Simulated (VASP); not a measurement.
# LiB9N9 in VASP: further runs, part 2 of 2

VASP 6.6.1.

## (4) Single point, PBE, collinear spin, typed start

INCAR reads:

```
SYSTEM = LiB9N9
PREC = Accurate
ENCUT = 520
EDIFF = 1E-6
ISMEAR = 0
SIGMA = 0.02
LREAL = Auto
LASPH = .TRUE.
NELM = 150
ALGO = Normal
ISIF = 2
LWAVE = .FALSE.
LCHARG = .FALSE.
ISPIN = 2
MAGMOM = 0 0 0 0 0 0 0 0 0 0 0 0 0 0 0 0 0 0 0.46
LORBIT = 11
GGA = PE
NBANDS = 56
```

KPOINTS reads:

```
Automatic mesh
0
G
  2 2 1
  0 0 0
```

POSCAR reads:

```
LiB9N9
1.0
    7.5300000000      0.0000000000      0.0000000000
   -3.7650000000      6.5211710000      0.0000000000
    0.0000000000      0.0000000000     11.0000000000
B N Li
9 9 1
Direct
   -0.0036337000     -0.0053948900      0.0810803636
   -0.0037090987      0.3279029180      0.0812255455
   -0.0036736032      0.6612681986      0.0812208182
    0.3297469987     -0.0053370783      0.0812725455
    0.3297627927      0.3279154925      0.0812556364
    0.3297691075      0.6613358245      0.0812898182
    0.6630455767     -0.0053702011      0.0812517273
    0.6630332990      0.3279391079      0.0811050909
    0.6630564912      0.6612803130      0.0812158182
    0.2186025351      0.1057267169      0.0812383636
    0.2185964337      0.4390528940      0.0813614545
    0.2185969879      0.7723931791      0.0813240000
    0.5519364216      0.1057310106      0.0812619091
    0.5519390306      0.4390613281      0.0812438182
    0.5519391589      0.7723962460      0.0812728182
    0.8852610487      0.1057239566      0.0812249091
    0.8852577241      0.4390588745      0.0812236364
    0.8852619733      0.7723908789      0.0812200909
    0.2333964233      0.5729793008      0.4440755455
```

Command:

```
cat potpaw_PBE.64/B/POTCAR potpaw_PBE.64/N/POTCAR potpaw_PBE.64/Li_sv/POTCAR > POTCAR
mpirun -np 1 vasp_std > vasp.out
```

It took 6.3 min on 1 thread of Intel Xeon 6975P-C (Granite Rapids), shared host; peak memory 0.82 GiB.

Results (log left out):

| Quantity | Value |
| --- | --- |
| Free energy | -158.7412 eV |
| Largest force | 0.023 eV/Å |
| Band gap on the k mesh | 1.08 eV, indirect (least direct gap 1.32 eV) |
| Net moment | 1.00 μB per cell |
| Site moments | B -0.00, +0.00; N +0.00; Li +0.06 μB |
| Valence electrons inside the program's atomic spheres | B 2.16; N 4.01; Li 2.04 |

Forces in eV/Å, atoms in the order of the input:
```
B    0.003  0.003  0.023
B    0.005 -0.004  0.003
B    0.000  0.004  0.002
B   -0.002  0.004 -0.002
B   -0.002 -0.006 -0.002
B   -0.005 -0.001  0.005
B   -0.002  0.007 -0.001
B   -0.005 -0.004  0.020
B    0.004 -0.003  0.001
N    0.001  0.000 -0.006
N    0.000 -0.001 -0.004
N   -0.001  0.001 -0.003
N    0.001 -0.001 -0.004
N    0.000  0.001 -0.005
N    0.002  0.002 -0.002
N   -0.002  0.000 -0.008
N    0.001  0.000 -0.005
N   -0.001 -0.001 -0.010
Li   0.000 -0.002 -0.002
```

Levels at points of the mesh, in eV from the valence-band top:
Spin up:
```
           k point  band 34  band 35  band 36  band 37  band 38  band 39  band 40  band 41  band 42  band 43
(0.00, 0.00, 0.00)    -4.06    -4.06    -2.71    -2.71    -0.24     1.80     1.95     1.96     2.22     2.23
(0.50, 0.00, 0.00)    -3.78    -3.77    -3.77    -3.61     0.00     1.40     2.00     2.05     2.07     2.74
(0.00, 0.50, 0.00)    -3.78    -3.77    -3.77    -3.61     0.00     1.41     1.97     2.04     2.11     2.74
(0.50, 0.50, 0.00)    -3.78    -3.77    -3.77    -3.61     0.00     1.41     1.97     2.04     2.11     2.74
```
Spin down:
| k point | band 34 | band 35 | band 36 | band 37 | band 38 | band 39 | band 40 | band 41 |
| --- | --- | --- | --- | --- | --- | --- | --- | --- |
| (0.00, 0.00, 0.00) | -4.06 | -4.06 | -2.71 | -2.71 | 1.08 | 1.95 | 1.96 | 2.70 |
| (0.50, 0.00, 0.00) | -3.77 | -3.77 | -3.77 | -3.61 | 1.49 | 2.06 | 2.42 | 2.73 |
| (0.00, 0.50, 0.00) | -3.77 | -3.77 | -3.77 | -3.61 | 1.49 | 2.07 | 2.41 | 2.74 |
| (0.50, 0.50, 0.00) | -3.77 | -3.77 | -3.77 | -3.61 | 1.49 | 2.07 | 2.41 | 2.73 |

Caveat: the k mesh is coarse (spacing up to 0.48 Å⁻¹), so the values aren't converged.

## (5) Single point, PBE, collinear spin, typed start

INCAR reads:

```
ALGO = Normal ; EDIFF = 1E-6
ENCUT = 520 ; GGA = PE
ISIF = 2 ; ISMEAR = 0
ISPIN = 2 ; LASPH = T
LCHARG = F ; LORBIT = 11
LREAL = Auto ; LWAVE = F
MAGMOM = 0 0 0 0 0 0 0 0 0 0 0 0 0 0 0 0 0 0 1 ; NBANDS = 56
NELM = 150 ; PREC = Accurate
SIGMA = 0.02
```

KPOINTS reads:

```
k-points
0
Gamma
  2 2 1
```

POSCAR reads:

```
LiB9N9
1.0
    7.5300000000      0.0000000000      0.0000000000
   -3.7650000000      6.5211710000      0.0000000000
    0.0000000000      0.0000000000     11.0000000000
B N Li
9 9 1
Direct
   -0.0036321407     -0.0054043761      0.0810351146
   -0.0037476428      0.3278899037      0.0813207356
   -0.0036367196      0.6612905868      0.0811708965
    0.3297375359     -0.0053681060      0.0812553445
    0.3297754985      0.3278907253      0.0812557195
    0.3297658911      0.6613917433      0.0813068895
    0.6630341813     -0.0053674921      0.0812268135
    0.6630327733      0.3279257490      0.0810442153
    0.6630682761      0.6612909134      0.0813015962
    0.2186042183      0.1057244578      0.0812222618
    0.2185926414      0.4390505254      0.0814310514
    0.2185992394      0.7723978785      0.0812704877
    0.5519354244      0.1057308467      0.0812485565
    0.5519408395      0.4390599283      0.0812414061
    0.5519382954      0.7723978099      0.0812885171
    0.8852592700      0.1057242355      0.0812276383
    0.8852568908      0.4390594350      0.0812216186
    0.8852644506      0.7723898060      0.0812193437
    0.2333964771      0.4618682297      0.4440755937
```

Command:

```
cat potpaw_PBE.64/B/POTCAR potpaw_PBE.64/N/POTCAR potpaw_PBE.64/Li_sv/POTCAR > POTCAR
mpirun -np 1 vasp_std > vasp.out
```

Run time: 7.5 min. Hardware: 1 thread of Intel Xeon Platinum 8488C (Sapphire Rapids), shared host; peak memory 0.82 GiB.

Results (log left out):

```
Free energy                                           : -158.7411 eV
Largest force                                         : 0.029 eV/Å
Band gap on the k mesh                                : 1.09 eV, indirect (least direct gap 1.34 eV)
Net moment                                            : 1.00 μB per cell
Site moments                                          : B -0.00, +0.00; N +0.00; Li +0.06 μB
Valence electrons inside the program's atomic spheres : B 2.16; N 4.01; Li 2.04
```

Forces in eV/Å, atoms in the order of the input:
```
B    0.000  0.002  0.029
B    0.006  0.000 -0.010
B    0.001 -0.001  0.009
B    0.002  0.001 -0.002
B   -0.006 -0.001  0.000
B   -0.001 -0.003 -0.001
B   -0.001  0.002  0.003
B    0.000 -0.002  0.027
B    0.000 -0.001 -0.010
N    0.001 -0.002 -0.008
N    0.001  0.001  0.000
N    0.000  0.001 -0.001
N    0.000 -0.001 -0.008
N    0.001  0.000 -0.004
N    0.000  0.001  0.003
N    0.000 -0.002 -0.006
N   -0.001  0.000 -0.006
N    0.000  0.001 -0.011
Li  -0.001  0.002 -0.004
```

Levels at points of the mesh, in eV from the valence-band top:
Spin up:
```csv
k point,band 35,band 36,band 37,band 38,band 39,band 40,band 41,band 42
"(0.00, 0.00, 0.00)",-4.06,-2.72,-2.71,-0.24,1.82,1.94,1.95,2.22
"(0.50, 0.00, 0.00)",-3.77,-3.77,-3.61,0.00,1.40,2.02,2.03,2.07
"(0.00, 0.50, 0.00)",-3.77,-3.77,-3.61,0.00,1.40,2.02,2.03,2.07
"(0.50, 0.50, 0.00)",-3.77,-3.77,-3.61,0.00,1.40,2.02,2.03,2.07
```
Spin down:
```
           k point  band 34  band 35  band 36  band 37  band 38  band 39  band 40  band 41
(0.00, 0.00, 0.00)    -4.06    -4.06    -2.71    -2.71     1.09     1.95     1.95     2.71
(0.50, 0.00, 0.00)    -3.77    -3.77    -3.77    -3.61     1.51     2.06     2.43     2.72
(0.00, 0.50, 0.00)    -3.77    -3.77    -3.77    -3.61     1.51     2.06     2.43     2.72
(0.50, 0.50, 0.00)    -3.77    -3.77    -3.77    -3.61     1.51     2.06     2.43     2.72
```

Caveat: the k mesh is coarse (spacing up to 0.48 Å⁻¹), so the values aren't converged.
